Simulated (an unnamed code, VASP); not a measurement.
## MoSeO (2H-MoOSe monolayer): VASP beside the unnamed code

One calculation is typed for both programs; each brings its own data sets. How far apart do they land? Of the first pair: The structure shown is the start of the unnamed-code relaxation below; VASP solves that cell, so the two are compared at the walk's first step.

Calculated with the unnamed code; plane waves, with VASP 6.6.1 beside it; PBE with D3(BJ).

### 1. The structure

The cell holds 3 atoms: 1 Se, 1 Mo and 1 O. Cell: a = 3.074 Å, b = 3.074 Å, c = 29.732 Å, α = 90.0°, β = 90.0°, γ = 120.0°. Vacuum lies along c. The height across the vacuum is the one that the program set for its solve, not the one typed.

### 2. The unnamed code: relaxation, PBE with D3(BJ)

The unnamed code runs on its default PAW (the set named soft_2) files.

The two programs are compared at the cell with which this relaxation starts, whose forces are those of its first step.

File input.yaml:

```yaml
crystal:
  lattice:
    - [3.073852, 0.0, 0.0]
    - [-1.536926, 2.6620339195, 0.0]
    - [0.0, 0.0, 20.9660770089]
  atoms:
    - { symbol: Se, position: [0.3333333333, 0.6666666667, 0.4292648547] }
    - { symbol: Mo, position: [0.0, 0.0, 0.5202846257] }
    - { symbol: O, position: [0.3333333333, 0.6666666667, 0.5707351453] }
  periodic: [true, true, false]
kpoints:
  mp_grid: { grid: [12, 12, 1] }
hamiltonian:
  xc: pbe
  dispersion: d3bj
scf:
  occupations: { method: fermi_dirac, width: 0.05 }
  convergence: { dr2_threshold: 1.0e-09 }
relax:
  f_tol: 0.004
  max_steps: 90
  cell: {}
output:
  write_potential: true
  write_density: true
  volumetric_format: npy
```

Command:

```
dft run input.yaml --threads 2 --pin off --max-ram 3072MiB --backend cpu --events-out ev --progress --plain --runs-dir out
```

Numbers of over 12 decimals in the logs are rounded to 6 here.

The log of the run:

```text
Warning: crystal.periodic: the lattice vector that does not repeat stood 0.000° off the slab's normal, 20.966 Å along it as the deck builds it. The run solves the slab on a vector along the normal, 29.732 Å long, with every atom where it was (on the deck's vector they left 18.00 Å outside them, and the widest stretch free of ions among them is 1.91 Å). A fractional position that the run reports is one of the run's ce [...]
Warning: relax.cell: scf.convergence.dr2_threshold = 1e-9 eV is looser than the 1.78444867657e-10 eV advised for a relaxation that steers and ends on the stress (1e-10 eV for each atom of the cell: 3, times the square of relax.cell.stress_2d_tol = 0.05 N/m over 13.0 Å (the atoms' height at the walk's start and 5 Å past either face), 3.856e-2 GPa, over a crystal's default 0.05). What an SCF threshold leaves in a stress goes as its square root, and in the free energy as the threshold itself, and one threshold admits the most on a small cell: [figures from the program's tests cut] Set scf.convergence.dr2_threshold to 1.78444867657e-10 eV or tighter. [rest of the remark cut]
crystal.periodic: the lattice vector that does not repeat stood 0.000° off the slab's normal, 20.966 Å along it as the deck builds it. The run solves the slab on a vector along the normal, 29.732 Å long, with every atom where it was (on the deck's vector they left 18.00 Å outside them, and the widest stretch free of ions among them is 1.91 Å). A fractional position that the run reports is one of the run's cell, which [...]
Engine: dft, aarch64-unknown-linux-gnu
Pseudopotentials: kind: paw
Pseudopotential: Se, paw, valence charge 16, recommended cutoff 420 eV (normal), Se.paw
Pseudopotential: Mo, paw, valence charge 14, recommended cutoff 420 eV (normal), Mo.paw
Pseudopotential: O, paw, valence charge 6, recommended cutoff 420 eV (normal), O.paw
Functional definition: PBE
  parameter kappa = 0.804
  parameter beta = 0.066725
  exchange = pbe_x(kappa = kappa, mu = beta*pi^2/3)
  correlation = pbe_c(beta = beta)
Crystal: 3 atoms, lattice volume = 243.289 Å³
Basis set: ecut = 420 eV, 4719 PW (Γ), exchange–correlation on 48×48×400 points (8 copies of the dense FFT grid, shifted against one another)
Bands: 22, of which v1, the nominal top of the filled ones, is band 18 counted from 1 (17 counted from 0)
Symmetry: 6 space group operations
Space group: P3m1 (ITA 156), of the structure as read, at distance tolerance 6.2e-5 Å
[...]
SCF 6 converged in 8 iterations: F = -10994.178471 eV  dr2 = 2.11e-10
relax step   6: F+E_penalty+E_count = -10994.17847136 eV  Δ(F+E_penalty+E_count) = -8.566e-5 eV  max|allowed force component| = 4.593e-3 eV/Å  Δτ_max = 0.0011 Å  P = +0.010 N/m  Ω = 238.923 Å³  energy of the carried Pulay correction = +1.430e-3 eV  fix = [c, alpha, beta]  reactions: c +0.000 N/m  (8 SCF iters, accepted)
[...]
relax step   7: F+E_penalty+E_count = -10994.17846424 eV  Δ(F+E_penalty+E_count) = +7.117e-6 eV  max|allowed force component| = 6.752e-5 eV/Å  Δτ_max = 0.0001 Å  P = +0.001 N/m  Ω = 238.946 Å³  energy of the carried Pulay correction = +1.422e-3 eV  fix = [c, alpha, beta]  reactions: c +0.000 N/m  (6 SCF iters, accepted)
[...]
relax step   8: F+E_penalty+E_count = -10994.17718088 eV  Δ(F+E_penalty+E_count) = +1.283e-3 eV  max|allowed force component| = 2.693e-4 eV/Å  Δτ_max = 0.0000 Å  P = -0.030 N/m  Ω = 238.946 Å³  fix = [c, alpha, beta]  reactions: c -0.000 N/m  stress off target by 2.95e-2 N/m on what of the cell is left free  SCF on the basis re-selected at this cell (its energy is not comparable with the rows above)  (6 SCF iters)
basis re-selected at this cell: Δ(F+E_penalty+E_count) = +1.283e-3 eV, ΔP = -0.030 N/m vs the last step (what re-selecting the basis moved, of the pressure what is left beyond the Pulay correction that the steps carried, after the strain that the cell walked since its last selection, with what the two solves' SCF thresholds leave and, on support functions, any second-order correction that the steps lacked; it is no m [...]
WARN: The output density's exchange-correlation potential varies sharply where the density is thin. Do not read a vacuum level from v_tot or v_xc, or from such a field of the output density. On a cell that repeats whose density bears no net charge and no dipole along the vacuum's axis use v_es (v_loc + v_h of the components); under efield.dipole_correction with no amplitude use v_es + v_field, which holds any externa [...]
SCF converged after 6 iterations
Free energy (F): -10994.177181 eV
Harris-Foulkes:  -10994.177181 eV  (|F-HF|=3.84e-10)
Internal energy: -10994.177176 eV  (E = F + TS)
E sigma→0 (E₀):  -10994.177179 eV
Entropy (-TS):   -0.000005 eV (-0.002 meV/atom)
Fermi energy:    -4.874673 eV
--- Per-component energies (eV) ---
  E_band       = -1135.081196
  E_kinetic    = 734.359430
  E_local      = -91504.320107  (includes V_loc(G=0)·N_el)
  E_nonlocal   = -405.825680
  E_hartree    = 45210.912944
  E_xc         = -361.916849
  E_vxc        = -421.923701  (∫ρ·V_xc dr)
  E_paw        = -5269.546326  (= ΣΔE_a)
  E_vpaw       = 40.801370  (= ΣTr[D̂ρ^β])
  E_aug_tail   = 0.001835  (compensation charges beyond the density's cutoff)
  E_ewald      = 40602.922646
  E_disp       = -0.765070  (pairwise vdW)
  E_smearing   = -0.000005  (= −TS)
  E_closure    = -0.000000  (closes the sum)
  Σ components = -10994.177181   (vs F -10994.177181, Δ=0.00e0)
--- Forces (eV/Å), atoms counted from 1 ---
  atom   1  Se    -0.00000000    -0.00000000    -0.00001316
  atom   2  Mo    -0.00000000    -0.00000000     0.00026712
  atom   3  O      0.00000000    -0.00000000    -0.00026035
  max |Σ_I F_I| component: 6.39e-6 eV/Å
--- 2D stress c σ (N/m, compression-positive) ---
       -0.029539       0.000000      -0.000000
        0.000000      -0.029539      -0.000000
       -0.000000      -0.000000      -0.000000
  P = ½ c Tr σ = -0.0295 N/m
--- Band table (eV; the first three rows and the last of 19) ---
  k-point 0: bands = [... 14 lower, -9.0567, -6.9627, -6.9627, -5.3048, -3.2340, -3.2340, -2.3140, -2.3140]
  k-point 1: bands = [... 14 lower, -8.9706, -7.2211, -7.0568, -5.4150, -3.2936, -3.1746, -2.7924, -2.3385]
  k-point 2: bands = [... 14 lower, -8.8995, -7.8793, -7.2314, -5.8082, -3.7193, -3.2017, -2.9982, -2.2247]
  k-point 18: bands = [... 14 lower, -10.0871, -9.2948, -8.3325, -6.4291, -4.4159, -3.0281, -2.2290, -1.7234]
  the weakly bound empty levels are not read free of the cell's end (no_gap_told)
--- Relaxed structure (7 steps of the walk, 6 accepted, 1 SCFs on fresh bases) ---
  F+E_penalty+E_count = -10994.17718088 eV   max|allowed force component| = 2.693e-4 eV/Å   (the final SCF, on the basis selected at the relaxed cell)
  cell:  # Å, volume = 238.9461 Å³
    - [3.046291, 0.0, 0]
    - [-1.523146, 2.638166, 0]
    - [0, 0, 29.732154]
  atoms:
    - { symbol: Se, position: [0.333333, 0.666667, 0.305092] }
    - { symbol: Mo, position: [-1.5606719284548205e-18, -3.700743415524895e-17, 0.364707] }
    - { symbol: O, position: [0.333333, 0.666667, 0.402253] }
```

Wall time 2.7 min (2 threads of Arm Neoverse N1, shared host).

### 3. VASP: single point, PBE with D3(BJ), start cell, pair 1

The same cell, functional, mesh and smearing now go to VASP, with its own data sets.

Lines of VASP's logs that name or quote its potential files are left out.

File INCAR:

```
SYSTEM = MoSeO
PREC = Accurate
ENCUT = 520
EDIFF = 1E-06
NELM = 120
ISMEAR = -1
SIGMA = 0.05
LREAL = .FALSE.
ALGO = Normal
GGA = PE
IVDW = 12
NBANDS = 19
LASPH = .TRUE.
LORBIT = 11
LWAVE = .FALSE.
LCHARG = .FALSE.
ISIF = 2
LDIPOL = .TRUE.
IDIPOL = 3
DIPOL = 0.5 0.5 0.358
LVHAR = .TRUE.
GGA_COMPAT = .FALSE.
EFERMI = MIDGAP
NELMDL = -8
```

File POSCAR:

```
MoSeO
1.0
    3.0738520000      0.0000000000      0.0000000000
   -1.5369260000      2.6620340000      0.0000000000
    0.0000000000      0.0000000000     29.7321540000
Se Mo O
1 1 1
Direct
    0.3333332707      0.6666665414      0.3027025893
    0.9999999374      0.9999998747      0.3668865700
    0.3333332707      0.6666665414      0.4024624990
```

File KPOINTS:

```
Automatic mesh
0
Gamma
12 12 1
0 0 0
```

PAW data sets: Se, Mo_sv and O (PBE family, release 64).

Command:

```
mpirun -np 1 vasp_std
```

The log of the run:

```text
[banner, memory and clock lines left out]
running    1 mpi-ranks, on    1 nodes
 distrk:  each k-point on    1 cores,    1 groups
 distr:  one band on    1 cores,    1 groups

 POSCAR found type information on POSCAR SeMoO
 POSCAR found :  3 types and       3 ions
 LDA part: xc-table for (Slater+PW92), standard interpolation
 POSCAR, INCAR and KPOINTS ok, starting setup
 FFT: planning ... GRIDC
 FFT: planning ... GRID_SOFT
 FFT: planning ... GRID
 WAVECAR not read
 entering main loop
       N       E                     dE             d eps       ncg     rms          rms(c)
DAV:   1     0.164629754877E+03    0.16463E+03   -0.13237E+04  1018   0.104E+03
DAV:   2    -0.104197292995E+02   -0.17505E+03   -0.17052E+03  1016   0.233E+02
DAV:   3    -0.256578874002E+02   -0.15238E+02   -0.15121E+02   976   0.666E+01
DAV:   4    -0.258732762039E+02   -0.21539E+00   -0.21447E+00   963   0.807E+00
DAV:   5    -0.258751612541E+02   -0.18851E-02   -0.18840E-02   915   0.783E-01
DAV:   6    -0.258751935661E+02   -0.32312E-04   -0.32310E-04   959   0.993E-02
DAV:   7    -0.258751943482E+02   -0.78210E-06   -0.78186E-06   940   0.139E-02
DAV:   8    -0.258751943717E+02   -0.23460E-07   -0.23501E-07   807   0.230E-03    0.242E+01
DAV:   9    -0.233997846125E+02    0.24754E+01   -0.23733E+01   797   0.343E+01    0.785E+00
DAV:  10    -0.230731876852E+02    0.32660E+00   -0.11719E+01   824   0.211E+01    0.760E+00
DAV:  11    -0.227244658585E+02    0.34872E+00   -0.42592E+00   790   0.107E+01    0.163E+00
DAV:  12    -0.226379964060E+02    0.86469E-01   -0.82275E-01   947   0.433E+00    0.508E-01
DAV:  13    -0.226352459951E+02    0.27504E-02   -0.51005E-02   858   0.134E+00    0.238E-01
DAV:  14    -0.226347218072E+02    0.52419E-03   -0.59865E-03   873   0.529E-01    0.920E-02
[...]
DAV:  20    -0.226348046193E+02   -0.32929E-04   -0.33618E-06   851   0.870E-03    0.397E-03
DAV:  21    -0.226348519363E+02   -0.47317E-04   -0.55296E-06   901   0.117E-02    0.291E-03
DAV:  22    -0.226348627933E+02   -0.10857E-04   -0.55635E-07   759   0.433E-03    0.130E-03
DAV:  23    -0.226348759808E+02   -0.13187E-04   -0.41662E-07   679   0.218E-03    0.332E-04
DAV:  24    -0.226348830667E+02   -0.70860E-05   -0.26143E-07   714   0.140E-03    0.355E-04
DAV:  25    -0.226348869498E+02   -0.38831E-05   -0.15880E-07   666   0.161E-03    0.444E-04
DAV:  26    -0.226348881877E+02   -0.12380E-05   -0.29337E-08   534   0.885E-04    0.126E-04
DAV:  27    -0.226348888995E+02   -0.71173E-06   -0.17222E-08   531   0.586E-04
   1 F= -.23377161E+02 E0= -.23377041E+02  d E =-.239361E-03
```

(Part 1 of 2 ends here.)

[Lines on the potential files, build, host, timing and source positions are cut from VASP's logs without a mark.]

[Logs are printed without paths, hosts, clocks, repeated set-up lines and the standing remarks that a program may print on its own settings, such as how far it seeks lower states.]

[Hosts, paths, dates, database ids (printed as entryN), source tags and the programs' standing remarks are cut or masked in the printed files.]

[VASP runs that did not converge can be left out without a line of their own.]
